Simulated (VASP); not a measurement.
Method: PBEsol GGA, VASP's PBE PAW potentials (set 64) (plane waves; VASP).

VASP input:

### INCAR
```
LASPH = T
ICHARG = 11   # fixed density
PREC = Accurate
ALGO = Normal   # blocked Davidson
LREAL = F   # projection in real space or not
ENCUT = 520   # plane-wave cut-off (eV)
SYSTEM = TaN
LCHARG = F
SIGMA = 0.05   # width (eV)
LMAXMIX = 6   # l cut-off of mixed one-centre charges
LORBIT = 11   # lm-projected
EDIFF = 1E-7   # SCF stop (eV)
GGA = PS   # PBEsol
ISMEAR = 0
NELM = 100
LWAVE = F
```

### POSCAR
```
TaN
1
    2.9261312617     0.0000000000    -0.0000000000
   -1.4630656308     2.5341043667     0.0000000000
   -0.0000000000    -0.0000000000     2.8732891467
N Ta
1 1
Direct
  0.0000000000   0.0000000000   0.0000000000
  0.3333330000   0.6666670000   0.5000000000
```

File KPOINTS:
```
k-points along high-symmetry lines
10
Line-mode
Reciprocal
  0.000000   0.000000   0.000000 ! GAMMA
  0.500000   0.000000   0.000000 ! M

  0.500000   0.000000   0.000000 ! M
  0.333333   0.333333   0.000000 ! K

  0.333333   0.333333   0.000000 ! K
  0.000000   0.000000   0.000000 ! GAMMA

  0.000000   0.000000   0.000000 ! GAMMA
  0.000000   0.000000   0.500000 ! A

  0.000000   0.000000   0.500000 ! A
  0.500000   0.000000   0.500000 ! L

  0.500000   0.000000   0.500000 ! L
  0.333333   0.333333   0.500000 ! H

  0.333333   0.333333   0.500000 ! H
  0.000000   0.000000   0.500000 ! A

  0.500000   0.000000   0.500000 ! L
  0.500000   0.000000   0.000000 ! M

  0.333333   0.333333   0.500000 ! H
  0.333333   0.333333   0.000000 ! K
```

POTCAR, in this order: N Ta_pv (PBE.64 set). Program: vasp_std. Read from the step before: CHGCAR.

What VASP printed:

File OSZICAR:
```
       N       E                     dE             d eps       ncg     rms          rms(c)
DAV:   1     0.897719983565E+02    0.89772E+02   -0.94060E+03  2160   0.142E+03
DAV:   2    -0.195408305101E+02   -0.10931E+03   -0.10248E+03  2448   0.337E+02
DAV:   3    -0.229597878424E+02   -0.34190E+01   -0.33197E+01  2704   0.546E+01
DAV:   4    -0.230078078422E+02   -0.48020E-01   -0.47763E-01  2396   0.593E+00
DAV:   5    -0.230085204519E+02   -0.71261E-03   -0.71251E-03  2560   0.602E-01
DAV:   6    -0.230085415692E+02   -0.21117E-04   -0.21117E-04  2476   0.806E-02
DAV:   7    -0.230085421041E+02   -0.53494E-06   -0.53414E-06  2704   0.109E-02
DAV:   8    -0.230085421255E+02   -0.21344E-07   -0.22074E-07  1960   0.177E-03
   1 F= -.23008542E+02 E0= -.23007867E+02  d E =-.135021E-02
```

### OUTCAR
```
 val. band max:        8.2152865937   @ k =   0.0000   0.0000   0.3889

 cond. band min:       8.2514337523   @ k =   0.0370   0.0370   0.5000



 k-point     1 :       0.0000    0.0000    0.0000
  band No.  band energies     occupation
      1     -26.5356      2.00000
      2     -26.2623      2.00000
      3     -26.2623      2.00000
      4      -9.6105      2.00000
      5       3.6043      2.00000
      6       3.6043      2.00000
      7       3.9306      2.00000
      8       5.2862      2.00000
      9      10.5200      0.00000
     10      11.8596      0.00000
     11      11.8596      0.00000
     12      12.2560      0.00000

 k-point     2 :       0.0556    0.0000    0.0000
  band No.  band energies     occupation
      1     -26.5311      2.00000
      2     -26.2981      2.00000
      3     -26.2699      2.00000
      4      -9.5435      2.00000
      5       3.3910      2.00000
      6       3.6549      2.00000
      7       4.0354      2.00000
      8       5.1888      2.00000
      9      10.7659      0.00000
     10      11.7153      0.00000
     11      11.8684      0.00000
     12      12.2216      0.00000

 k-point     3 :       0.1111    0.0000    0.0000
  band No.  band energies     occupation
      1     -26.5181      2.00000
      2     -26.3998      2.00000
      3     -26.2916      2.00000
      4      -9.3503      2.00000
      5       2.8905      2.00000
      6       3.7992      2.00000
      7       4.2785      2.00000
      8       4.9241      2.00000
      9      11.2432      0.00000
     10      11.5058      0.00000
     11      11.9042      0.00000
     12      12.1241      0.00000

 k-point     4 :       0.1667    0.0000    0.0000
  band No.  band energies     occupation
      1     -26.5523      2.00000
      2     -26.4981      2.00000
      3     -26.3247      2.00000
      4      -9.0518      2.00000
      5       2.2603      2.00000
      6       4.0147      2.00000
      7       4.5556      2.00000
...
```

The density is held fixed in this step, so its total energy and stress have no physical meaning. The small distance between the printed band edges isn't a band gap either: it comes from the sparse k-points on the path. This phase of TaN is a semimetal, whose bands cross between Γ and A. Unless said otherwise, spin-orbit coupling is left out, though it shifts the bands of the heavy elements here.

The structure comes from a measured TaN entry (P-6m2) of the Crystallography Open Database, whose conditions weren't checked. It was relaxed first.
